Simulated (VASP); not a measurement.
# CoP (Fm-3m) in VASP: a series of runs

Aim: see how the results for CoP move with the level of theory and the settings. Levels: PBE, r2SCAN. Tasks: single point.

Program: VASP 6.6.1. These are calculated values, not measurements. Logs are shortened: lines on timing, memory, paths and dates and some standing lists are left out, and cuts for length are marked.

## (1) The cell of the first run

The structure is cubic, space group Fm-3m (No. 225). Conventional cell: a = 4.622 Å, b = 4.622 Å, c = 4.622 Å, α = 90.00°, β = 90.00°, γ = 90.00°. Co (site symmetry m-3m) has 6 P at 2.31 Å within 3.1 Å. P (site symmetry m-3m) has 6 Co at 2.31 Å within 3.1 Å.

## (2) Single point, PBE, collinear spin, ferromagnetic start

INCAR

```
SYSTEM = CoP
PREC = Accurate
ENCUT = 600
EDIFF = 1E-6
ISMEAR = -1
SIGMA = 0.05
LREAL = .FALSE.
LASPH = .TRUE.
NELM = 200
ALGO = Normal
ISIF = 2
LWAVE = .FALSE.
LCHARG = .TRUE.
ISPIN = 2
MAGMOM = 0.2 0
LORBIT = 11
LMAXMIX = 4
GGA = PE
LELF = .TRUE.
LVHAR = .TRUE.
NBANDS = 18
GGA_COMPAT = .FALSE.
```

KPOINTS

```
Automatic mesh
0
G
  10 10 10
  0 0 0
```

POSCAR

```
CoP
1.0
    0.0000000000      2.3107900000      2.3107900000
    2.3107900000      0.0000000000      2.3107900000
    2.3107900000      2.3107900000      0.0000000000
Co P
1 1
Direct
    0.5000000000      0.5000000000      0.5000000000
    0.0000000000      0.0000000000      0.0000000000
```

Potentials or basis: VASP PAW PBE potentials, release 64 (Co, P).

Run with:

```sh
> cat potpaw_PBE.64/Co/POTCAR potpaw_PBE.64/P/POTCAR > POTCAR
> mpirun -np 1 vasp_std > vasp.out
```

OUTCAR:

```text
SYSTEM = CoP
   PREC = Accurate
   ENCUT = 600
   EDIFF = 1E-6
   ISMEAR = -1
   LREAL = .FALSE.
   LASPH = .TRUE.
   NELM = 200
   ISIF = 2
   ISPIN = 2
   LORBIT = 11
   GGA = PE

 ion  position               nearest neighbor table
   1  0.500  0.500  0.500-   2 2.31   2 2.31   2 2.31   2 2.31   2 2.31   2 2.31
   2  0.000  0.000  0.000-   1 2.31   1 2.31   1 2.31   1 2.31   1 2.31   1 2.31

  LATTYP: Found a face centered cubic cell.
 ALAT       =     4.6215800000

  Lattice vectors:

 A1 = (   0.0000000000,   2.3107900000,   2.3107900000)
 A2 = (   2.3107900000,   0.0000000000,   2.3107900000)
 A3 = (   2.3107900000,   2.3107900000,   0.0000000000)

Analysis of symmetry for initial positions (statically):
=====================================================================
 Subroutine PRICEL returns:
 Original cell was already a primitive cell.

 Routine SETGRP: Setting up the symmetry group for a
 face centered cubic supercell.

 Subroutine GETGRP returns: Found 48 space group operations
 (whereof 48 operations were pure point group operations)
 out of a pool of 48 trial point group operations.

The static configuration has the point symmetry O_h .

Analysis of symmetry for dynamics (positions and initial velocities):
=====================================================================
 Subroutine PRICEL returns:
 Original cell was already a primitive cell.

 Routine SETGRP: Setting up the symmetry group for a
 face centered cubic supercell.

 Subroutine GETGRP returns: Found 48 space group operations
 (whereof 48 operations were pure point group operations)
 out of a pool of 48 trial point group operations.

The dynamic configuration has the point symmetry O_h .

Analysis of structural, dynamic, and magnetic symmetry:
=====================================================================
 Subroutine PRICEL returns:
 Original cell was already a primitive cell.

 Routine SETGRP: Setting up the symmetry group for a
 face centered cubic supercell.

 Subroutine GETGRP returns: Found 48 space group operations
 (whereof 48 operations were pure point group operations)
 out of a pool of 48 trial point group operations.

The overall configuration has the point symmetry O_h .

 Subroutine INISYM returns: Found 48 space group operations
 (whereof 48 operations are pure point group operations),
 and found     1 'primitive' translations

----------------------------------------------------------------------------------------

                                     Primitive cell

  volume of cell :      24.6781

  direct lattice vectors                    reciprocal lattice vectors
     0.000000000  2.310790000  2.310790000    -0.216376218  0.216376218  0.216376218
     2.310790000  0.000000000  2.310790000     0.216376218 -0.216376218  0.216376218
     2.310790000  2.310790000  0.000000000     0.216376218  0.216376218 -0.216376218

  length of vectors
     3.267950558  3.267950558  3.267950558     0.374774603  0.374774603  0.374774603

  position of ions in fractional coordinates (direct lattice)
     0.500000000  0.500000000  0.500000000
     0.000000000  0.000000000  0.000000000

  ion indices of the primitive-cell ions
   primitive index   ion index
                 1           1
                 2           2

----------------------------------------------------------------------------------------

 KPOINTS: Automatic mesh

Automatic generation of k-mesh.
 Grid dimensions read from file:
 generate k-points for:   10   10   10

 Generating k-lattice:

  Cartesian coordinates                     Fractional coordinates (reciprocal lattice)
    -0.021637622  0.021637622  0.021637622     0.100000000  0.000000000  0.000000000
     0.021637622 -0.021637622  0.021637622     0.000000000  0.100000000  0.000000000
     0.021637622  0.021637622 -0.021637622     0.000000000  0.000000000  0.100000000

  Length of vectors
     0.037477460  0.037477460  0.037477460

  Shift w.r.t. Gamma in fractional coordinates (k-lattice)
     0.000000000  0.000000000  0.000000000

 Subroutine IBZKPT returns following result:
 ===========================================

 Found     47 irreducible k-points:

 Following reciprocal coordinates:
            Coordinates               Weight
  0.000000  0.000000  0.000000      1.000000
  0.100000  0.000000  0.000000      8.000000
  0.200000  0.000000  0.000000      8.000000
  0.300000  0.000000  0.000000      8.000000
  0.400000  0.000000  0.000000      8.000000
  0.500000  0.000000  0.000000      4.000000
[... 16 lines left out ...]
  0.300000  0.300000  0.000000      6.000000
  0.400000  0.300000  0.000000     24.000000
 [... further k-points ...]
   k-points           NKPTS =     47   k-points in BZ     NKDIM =     47   number of bands    NBANDS=     18
   number of dos      NEDOS =    301   number of ions     NIONS =      2
   total plane-waves  NPLWV =  21952
   dimension x,y,z NGX =    28 NGY =   28 NGZ =   28
   dimension x,y,z NGXF=    56 NGYF=   56 NGZF=   56
   ions per type =               1   1
   NGX,Y,Z   is equivalent  to a cutoff of  14.24, 14.24, 14.24 a.u.
   NGXF,Y,Z  is equivalent  to a cutoff of  28.49, 28.49, 28.49 a.u.
 SYSTEM =  CoP
   PREC   = accura    normal or accurate (medium, high low for compatibility)
   ISTART =      0    job   : 0-new  1-cont  2-samecut
   ICHARG =      2    charge: 1-file 2-atom 10-const
   ISPIN  =      2    spin polarized calculation?
   LNONCOLLINEAR =      F non collinear calculations
   LSORBIT =      F    spin-orbit coupling
   LASPH  =      T    aspherical Exc in radial PAW
   ENCUT  =  600.0 eV  44.10 Ry    6.64 a.u.   6.53  6.53  6.53*2*pi/ulx,y,z
   NELM   =    200;   NELMIN=  2; NELMDL= -5     # of ELM steps
   EDIFF  = 0.1E-05   stopping-criterion for ELM
   LREAL  =      F    real-space projection
   EDIFFG = 0.1E-04   stopping-criterion for IOM
   NSW    =      0    number of steps for IOM
   IBRION =     -1    ionic relax: 0-MD 1-quasi-New 2-CG
   NFREE  =      0    steps in history (QN), initial steepest desc. (CG)
   ISIF   =      2    stress and relaxation
   ISYM   =      2    0-nonsym 1-usesym 2-fastsym
   POTIM  = 0.5000    time-step for ionic-motion
   TEBEG  =    0.0;   TEEND  =   0.0 temperature during run
   PSTRESS=    0.0 pullay stress
   NELECT =      14.0000    total number of electrons
   NUPDOWN=      -1.0000    fix difference up-down
   EMIN   =  10.00;   EMAX   =-10.00  energy-range for DOS
   EFERMI =   0.00;   METHOD = LEGACY
   ISMEAR =    -1;   SIGMA  =   0.05  broadening in eV -4-tet -1-fermi 0-gaus
   EFERMI_NEDOS =   21; number of points for ismear=-14 and -15
   IALGO  =     38    algorithm
   IMIX   =      4    mixing-type and parameters
     AMIX     =   0.40;   BMIX     =  1.00
     AMIX_MAG =   1.60;   BMIX_MAG =  1.00
  volume/ion in A,a.u.               =      12.34        83.27
  Fermi-wavevector in a.u.,A,eV,Ry     =   1.355232  2.561017 24.989197  1.836654
  Thomas-Fermi vector in A             =   2.482337
   LORBIT       =     11    0 simple, 1 ext, 2 COOP (PROOUT), +10 PAW based schemes
   GGA     = PE    functional components
   LHFCALC =     F    Hartree Fock is set to
   AEXX    =    0.0000 exact exchange contribution
   IVDW    =     0    specifies the selected vdW correction
   LEPSILON=     F    determine dielectric tensor
   LRPA    =     F    only Hartree local field effects (RPA)
 spin polarized calculation
  energy-cutoff  :      600.00
  volume of cell :       24.68
 maximum number of plane-waves:       869
 NGX is ok and might be reduce to    28
   NGX = 13   NGY = 13   NGZ = 13

 number of electron      13.9999999 magnetization       0.0008802

 number of electron      13.9999999 magnetization      -0.0000016

 Free energy of the ion-electron system (eV)
  ---------------------------------------------------
  ext. energy  EPLUGINS =         0.00000000
  ---------------------------------------------------
  free energy    TOTEN  =       -12.54708260 eV

  energy without entropy =      -12.53177651  energy(sigma->0) =      -12.53942955

 E-fermi :  10.0621     XC(G=0): -12.3200

 val. band max:       10.0506761643   @ k =  -0.4000   0.4000   0.0000
 cond. band min:      10.0983392771   @ k =  -0.3000   0.5000   0.2000
 fundamental gap:      0.0476631128
 Fermi energy:        10.0621426403

 spin component 1

 k-point     1 :       0.0000    0.0000    0.0000
  band No.  band energies     occupation
      1      -4.1288      1.00000
      2       8.0555      1.00000
      3       8.0555      1.00000
      4       8.0555      1.00000
      5       8.0919      1.00000
      6       8.0919      1.00000
[... 10 lines left out ...]
     17      26.7062      0.00000
     18      26.7062      0.00000

 k-point     2 :       0.1000    0.0000    0.0000
  band No.  band energies     occupation
      1      -3.9393      1.00000
      2       7.7832      1.00000
      3       7.8228      1.00000
      4       7.8228      1.00000
      5       8.1467      1.00000
      6       8.1467      1.00000
[... 10 lines left out ...]
     17      26.7898      0.00000
     18      28.6198      0.00000

 k-point     3 :       0.2000    0.0000    0.0000
  band No.  band energies     occupation
      1      -3.3820      1.00000
      2       6.7748      1.00000
      3       7.2834      1.00000
      4       7.2834      1.00000
      5       8.3780      1.00000
      6       8.3780      1.00000
[... 412 lines left out ...]
 k-point    23 :       0.3000    0.3000    0.0000
  band No.  band energies     occupation
      1      -2.0874      1.00000
      2       5.0976      1.00000
      3       7.2859      1.00000
      4       7.8867      1.00000
      5       7.8867      1.00000
      6       8.3912      1.00000
[... 10 lines left out ...]
     17      31.4226      0.00000
     18      31.4226      0.00000

 k-point    24 :       0.4000    0.3000    0.0000
  band No.  band energies     occupation
      1      -1.4057      1.00000
      2       4.5874      1.00000
      3       6.6794      1.00000
      4       7.5365      1.00000
      5       8.1564      1.00000
      6       8.8134      1.00000
[... 10 lines left out ...]
     17      31.8652      0.00000
     18      33.1881      0.00000

 [... further k-points ...]

 spin component 2

 k-point     1 :       0.0000    0.0000    0.0000
  band No.  band energies     occupation
      1      -4.1288      1.00000
      2       8.0555      1.00000
      3       8.0555      1.00000
      4       8.0555      1.00000
      5       8.0918      1.00000
      6       8.0918      1.00000
[... 10 lines left out ...]
     17      26.7061      0.00000
     18      26.7061      0.00000

 k-point     2 :       0.1000    0.0000    0.0000
  band No.  band energies     occupation
      1      -3.9393      1.00000
      2       7.7831      1.00000
      3       7.8228      1.00000
      4       7.8228      1.00000
      5       8.1467      1.00000
      6       8.1467      1.00000
[... 10 lines left out ...]
     17      26.7898      0.00000
     18      28.6198      0.00000

 k-point     3 :       0.2000    0.0000    0.0000
  band No.  band energies     occupation
      1      -3.3820      1.00000
      2       6.7748      1.00000
      3       7.2834      1.00000
      4       7.2834      1.00000
      5       8.3780      1.00000
      6       8.3780      1.00000
[... 412 lines left out ...]
 k-point    23 :       0.3000    0.3000    0.0000
  band No.  band energies     occupation
      1      -2.0874      1.00000
      2       5.0976      1.00000
      3       7.2859      1.00000
      4       7.8867      1.00000
      5       7.8867      1.00000
      6       8.3912      1.00000
[... 10 lines left out ...]
     17      31.4226      0.00000
     18      31.4226      0.00000

 k-point    24 :       0.4000    0.3000    0.0000
  band No.  band energies     occupation
      1      -1.4057      1.00000
      2       4.5874      1.00000
      3       6.6794      1.00000
      4       7.5365      1.00000
      5       8.1563      1.00000
      6       8.8134      1.00000
[... 10 lines left out ...]
     17      31.8652      0.00000
     18      33.1881      0.00000

 [... further k-points ...]
[... 5 lines left out ...]
  --------------------------------------------------------------------------------------
  -------------------------------------------------------------------------------------
  Total       -0.0179577     -0.0179577     -0.0179577     -0.0000000     -0.0000000     -0.0000000
  in kB       -1.1658713     -1.1658713     -1.1658713     -0.0000000     -0.0000000     -0.0000000
  external PRESSURE =      -1.1658713 kB  Pullay stress =       0.0000000 kB

 VOLUME and BASIS-vectors are now :
 -----------------------------------------------------------------------------
  energy-cutoff  :      600.00
  volume of cell :       24.68
      direct lattice vectors                 reciprocal lattice vectors
     0.000000000  2.310790000  2.310790000    -0.216376218  0.216376218  0.216376218
     2.310790000  0.000000000  2.310790000     0.216376218 -0.216376218  0.216376218
     2.310790000  2.310790000  0.000000000     0.216376218  0.216376218 -0.216376218

 POSITION                                       TOTAL-FORCE (eV/Angst)
 -----------------------------------------------------------------------------------
      2.31079      2.31079      2.31079        -0.000000      0.000000      0.000000
      0.00000      0.00000      0.00000         0.000000     -0.000000     -0.000000
 -----------------------------------------------------------------------------------
    total drift:                                0.000000      0.000000      0.000000

  FREE ENERGIE OF THE ION-ELECTRON SYSTEM (eV)
  ---------------------------------------------------
  free  energy   TOTEN  =       -12.5470825966 eV

  energy  without entropy=      -12.5317765087  energy(sigma->0) =      -12.53942955

 total charge

# of ion       s       p       d       tot
------------------------------------------
    1        0.467   0.474   7.512   8.453
    2        1.038   1.416   0.000   2.453
--------------------------------------------------
tot          1.504   1.890   7.512  10.906

 magnetization (x)

# of ion       s       p       d       tot
------------------------------------------
    1       -0.000  -0.000  -0.000  -0.000
    2       -0.000  -0.000   0.000  -0.000
--------------------------------------------------
tot         -0.000  -0.000  -0.000  -0.000
```

Wall time 48 s (1 thread of Intel Xeon (Emerald Rapids), shared host); peak memory 0.2 GiB.

Results:

* Free energy: -12.5471 eV
* Pressure: -0.1 GPa
* Band gap on the k mesh: zero (filled and empty bands overlap)
* Net moment: 0.00 μB per cell
* Valence electrons inside the program's atomic spheres: Co 8.45; P 2.45

Levels at points of the mesh, in eV from the Fermi level:
Spin up:
| k point | band 4 | band 5 | band 6 | band 7 | band 8 | band 9 | band 10 | band 11 |
| --- | --- | --- | --- | --- | --- | --- | --- | --- |
| (0.00, 0.00, 0.00) | -2.01 | -1.97 | -1.97 | 1.55 | 1.55 | 1.55 | 9.74 | 10.55 |
| (0.50, 0.00, 0.00) | -3.75 | -0.98 | -0.98 | -0.41 | 4.51 | 4.51 | 5.46 | 6.68 |
| (0.50, 0.50, 0.00) | -1.78 | -1.78 | -1.51 | -0.73 | -0.73 | 0.04 | 3.49 | 6.99 |
Spin down:
```csv
k point,band 4,band 5,band 6,band 7,band 8,band 9,band 10,band 11
"(0.00, 0.00, 0.00)",-2.01,-1.97,-1.97,1.55,1.55,1.55,9.74,10.55
"(0.50, 0.00, 0.00)",-3.75,-0.98,-0.98,-0.41,4.51,4.51,5.46,6.68
"(0.50, 0.50, 0.00)",-1.78,-1.78,-1.51,-0.73,-0.73,0.04,3.49,6.99
```

(Part 1 of 2 ends here.)

The gap in the log of VASP goes by the Fermi energy; the results here count the filled bands.